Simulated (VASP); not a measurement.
Level of theory: PBE GGA, VASP's PBE PAW potentials (set 64) (plane waves; VASP).

Input for VASP

### POSCAR
```
CuAu
1
    2.8379166466     0.0000000000     0.0000000000
   -0.0000000000     2.8379166466     0.0000000000
   -0.0000000000     0.0000000000     3.7207258075
Cu Au
1 1
Direct
  0.0000000000   1.0000000000   1.0000000000
  0.5000000000   0.5000000000   0.5000000000
```

### INCAR
```
# general
SYSTEM =CuAu
PREC   =Accurate
ENCUT  =400
LREAL  =.False.
LASPH  =.True.
ICHARG =11

# electronic loop
EDIFF  =1E-7
NELM   =100
ALGO   =Normal
LMAXMIX=6

# smearing
ISMEAR =0
SIGMA  =0.05

# functional
GGA    =PE

# output
LWAVE  =.False.
LCHARG =.False.
LORBIT =11
```

### KPOINTS
```
k-points along high-symmetry lines
10
Line-mode
Reciprocal
  0.000000   0.000000   0.000000 ! GAMMA
  0.000000   0.500000   0.000000 ! X

  0.000000   0.500000   0.000000 ! X
  0.500000   0.500000   0.000000 ! M

  0.500000   0.500000   0.000000 ! M
  0.000000   0.000000   0.000000 ! GAMMA

  0.000000   0.000000   0.000000 ! GAMMA
  0.000000   0.000000   0.500000 ! Z

  0.000000   0.000000   0.500000 ! Z
  0.000000   0.500000   0.500000 ! R

  0.000000   0.500000   0.500000 ! R
  0.500000   0.500000   0.500000 ! A

  0.500000   0.500000   0.500000 ! A
  0.000000   0.000000   0.500000 ! Z

  0.000000   0.500000   0.000000 ! X
  0.000000   0.500000   0.500000 ! R

  0.500000   0.500000   0.000000 ! M
  0.500000   0.500000   0.500000 ! A
```

POTCAR, in this order: Cu Au (PBE.64 set). Program: vasp_std. Read from the step before: CHGCAR.

What VASP printed:

OSZICAR:
```
       N       E                     dE             d eps       ncg     rms          rms(c)
DAV:   1     0.115886670499E+03    0.11589E+03   -0.98926E+03  2811   0.173E+03
DAV:   2    -0.244829508887E+01   -0.11833E+03   -0.11185E+03  2805   0.297E+02
DAV:   3    -0.615406341565E+01   -0.37058E+01   -0.36531E+01  3435   0.618E+01
DAV:   4    -0.619819871028E+01   -0.44135E-01   -0.44112E-01  3148   0.578E+00
DAV:   5    -0.619975134207E+01   -0.15526E-02   -0.15526E-02  4119   0.119E+00
DAV:   6    -0.619978067133E+01   -0.29329E-04   -0.29328E-04  3381   0.101E-01
DAV:   7    -0.619978147120E+01   -0.79987E-06   -0.80100E-06  3935   0.136E-02
DAV:   8    -0.619978147302E+01   -0.18185E-08   -0.18941E-08  2536   0.107E-03
   1 F= -.61997815E+01 E0= -.61989133E+01  d E =-.173644E-02
```

File OUTCAR:
```
 val. band max:        8.0318511284   @ k =   0.0000   0.5000   0.2222

 cond. band min:       8.0683130832   @ k =   0.0000   0.5000   0.1667



 k-point     1 :       0.0000    0.0000    0.0000
  band No.  band energies     occupation
      1      -1.1917      2.00000
      2       1.9216      2.00000
      3       2.0797      2.00000
      4       4.3572      2.00000
      5       4.3572      2.00000
      6       5.3608      2.00000
      7       5.5896      2.00000
      8       6.2367      2.00000
      9       6.6586      2.00000
     10       6.8672      2.00000
     11       6.8672      2.00000
     12      10.4497      0.00000
     13      16.0727      0.00000
     14      18.2202      0.00000
     15      18.2202      0.00000

 k-point     2 :       0.0000    0.0556    0.0000
  band No.  band energies     occupation
      1      -1.1212      2.00000
      2       1.9585      2.00000
      3       2.1173      2.00000
      4       4.3144      2.00000
      5       4.3730      2.00000
      6       5.3302      2.00000
      7       5.6011      2.00000
      8       6.2336      2.00000
      9       6.6299      2.00000
     10       6.7598      2.00000
     11       6.8532      2.00000
     12      10.6531      0.00000
     13      15.9978      0.00000
     14      17.7951      0.00000
     15      18.3399      0.00000

 k-point     3 :       0.0000    0.1111    0.0000
  band No.  band energies     occupation
      1      -0.9132      2.00000
      2       2.0492      2.00000
      3       2.2459      2.00000
      4       4.1893      2.00000
      5       4.4199      2.00000
      6       5.2411      2.00000
      7       5.6307      2.00000
      8       6.2283      2.00000
      9       6.5063      2.00000
     10       6.5522      2.00000
     11       6.8117      2.00000
     12      11.1931      0.00000
     13      15.6008      0.00000
     14      17.0359      0.00000
     15      18.6896      0.00000

...
```

The density is held fixed in this step, so its total energy and stress have no physical meaning. Unless said otherwise, spin-orbit coupling is left out, though it shifts the bands of the heavy elements here.

The compound is CuAu in the L1_0 structure. It was relaxed first. It is a metal: the "val. band max" and "cond. band min" in OUTCAR are only the sampled states just below and above the Fermi level, not the edges of a gap. That Fermi level and the occupations come from the k-points on the path alone, not from a full mesh.
